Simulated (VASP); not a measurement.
Method: PBE GGA, VASP's PBE PAW potentials (set 64) (plane waves; VASP).

A VASP calculation is set up with these files.

**POSCAR**
```
K(111) slab
1.0
  7.4670480000   0.0000000000   0.0000000000
 -3.7335240000   6.4666530000   0.0000000000
  0.0000000000   0.0000000000  30.2420470000
K
10
direct
  0.0000000000   0.0000000000   0.2746485125
  0.6666670000   0.3333330000   0.3245777704
  0.3333330000   0.6666670000   0.3727371504
  0.0000000000   0.0000000000   0.4248934389
  0.6666670000   0.3333330000   0.4751923880
  0.3333330000   0.6666670000   0.5248076120
  0.0000000000   0.0000000000   0.5751065611
  0.6666670000   0.3333330000   0.6272628496
  0.3333330000   0.6666670000   0.6754222296
  0.0000000000   0.0000000000   0.7253514875
```

### INCAR
```
! general
SYSTEM  =  K(111) slab
PREC    =  Normal
ENCUT   =  400
LREAL   =  F   ! projection in real space or not
LASPH   =  T

! electronic loop
EDIFF   =  1E-6   ! SCF stop (eV)
NELM    =  100   ! most electronic steps
NELMIN  =  4
ALGO    =  Normal   ! blocked Davidson

! smearing
ISMEAR  =  1
SIGMA   =  0.1

! functional
GGA     =  PE   ! PBE

! output
LWAVE   =  F
LCHARG  =  F
LORBIT  =  11
LVHAR   =  T

! other
LDIPOL  =  T
IDIPOL  =  3
DIPOL   =  0.5 0.5 0.5
```

File KPOINTS:
```
kpoints
0
gamma
  5 5 1
```

POTCAR, in this order: K_sv (PBE.64 set). Program: vasp_std. Read from the step before: WAVECAR.

Output of the run:

**OSZICAR**
```
       N       E                     dE             d eps       ncg     rms          rms(c)
DAV:   1    -0.962956766192E+01   -0.96296E+01   -0.31520E-05   552   0.289E-02    0.572E-03
DAV:   2    -0.962956707796E+01    0.58396E-06   -0.93124E-06   762   0.101E-02    0.341E-03
DAV:   3    -0.962956657381E+01    0.50416E-06   -0.11920E-06   380   0.542E-03    0.129E-03
DAV:   4    -0.962956652880E+01    0.45003E-07   -0.33643E-07   318   0.263E-03
   1 F= -.96295665E+01 E0= -.96271529E+01  d E =-.724100E-02
```

### OUTCAR
```
------------------------ aborting loop because EDIFF is reached ----------------------------------------
  FORCE on cell =-STRESS in cart. coord.  units (eV):
  Direction    XX          YY          ZZ          XY          YZ          ZX
  --------------------------------------------------------------------------------------
  Total       -0.2595368     -0.2595368     -0.6406419      0.0000000      0.0000000      0.0000000
  in kB       -0.2847540     -0.2847540     -0.7028881      0.0000000      0.0000000      0.0000000
  external PRESSURE =      -0.4241320 kB  Pullay stress =       0.0000000 kB
  volume of cell :     1460.29
      direct lattice vectors                 reciprocal lattice vectors
     7.467048000  0.000000000  0.000000000     0.133921732  0.077319751  0.000000000
    -3.733524000  6.466653000  0.000000000     0.000000000  0.154639502  0.000000000
     0.000000000  0.000000000 30.242047000     0.000000000  0.000000000  0.033066545
 POSITION                                       TOTAL-FORCE (eV/Angst)
 -----------------------------------------------------------------------------------
      0.00000      0.00000      8.30593         0.000000     -0.000000      0.032730
      3.73353      2.15555      9.81590        -0.000000     -0.000000      0.023626
     -0.00000      4.31110     11.27233        -0.000000      0.000000     -0.023604
      0.00000      0.00000     12.84965         0.000000      0.000000      0.011828
      3.73353      2.15555     14.37079         0.000000      0.000000      0.014760
     -0.00000      4.31110     15.87126        -0.000000      0.000000     -0.014760
      0.00000      0.00000     17.39240         0.000000     -0.000000     -0.011828
      3.73353      2.15555     18.96971         0.000000     -0.000000      0.023604
     -0.00000      4.31110     20.42615         0.000000      0.000000     -0.023626
      0.00000      0.00000     21.93611         0.000000      0.000000     -0.032730
 -----------------------------------------------------------------------------------
    total drift:                                0.000000      0.000000     -0.000000
  FREE ENERGIE OF THE ION-ELECTRON SYSTEM (eV)
  ---------------------------------------------------
  free  energy   TOTEN  =        -9.6295665288 eV

  energy  without entropy=       -9.6223255244  energy(sigma->0) =       -9.62715286

 total charge

# of ion       s       p       d       tot
------------------------------------------
    1        1.983   5.544   0.003   7.530
    2        1.983   5.548   0.004   7.535
    3        1.979   5.552   0.005   7.536
    4        1.979   5.553   0.005   7.538
    5        1.980   5.553   0.005   7.537
    6        1.980   5.553   0.005   7.537
    7        1.979   5.553   0.005   7.538
    8        1.979   5.552   0.005   7.536
    9        1.983   5.548   0.004   7.535
   10        1.983   5.544   0.003   7.530
--------------------------------------------------
tot         19.807  55.502   0.043  75.352
```
(Selected blocks of OUTCAR.)

The cell is a thin slab with vacuum, built from K (bcc): (111) face.
